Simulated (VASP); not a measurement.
Here is the system:

```yaml
crystal:
  lattice:
    - [3.75800, 0.00000, 0.00000]
    - [-1.87900, 3.25453, 0.00000]
    - [0.00000, 0.00000, 6.08050]
  atoms:
    - { symbol: Mg, position: [0.00000, 0.00000, 0.00000] }
    - { symbol: Br, position: [0.33333, 0.66667, 0.24526] }
    - { symbol: Br, position: [0.66667, 0.33333, 0.75474] }
```

Level of theory: LDA (Ceperley-Alder, Perdew-Zunger), VASP's LDA PAW potentials (set 64) (plane waves; VASP). Numerical set-up: 400 eV cut-off, 9×9×5 Γ-centred mesh, Gaussian smearing of 0.010 eV, potentials Mg Br.

Problem. What does the run give for the energy per atom (σ→0), band gap (on the k-mesh) with the smallest direct gap where there is one?

Solution. 
The band gap (on the k-mesh) is 4.17 eV. The smallest direct gap (on the k-mesh) comes out as 4.17 eV and the energy per atom (σ→0) comes out as -3.562 eV/atom.

The structure comes from a computed database's MgBr2 entry (P-3m1); how it stands against other phases isn't given here. It was relaxed first, which changed the volume by -10 %.
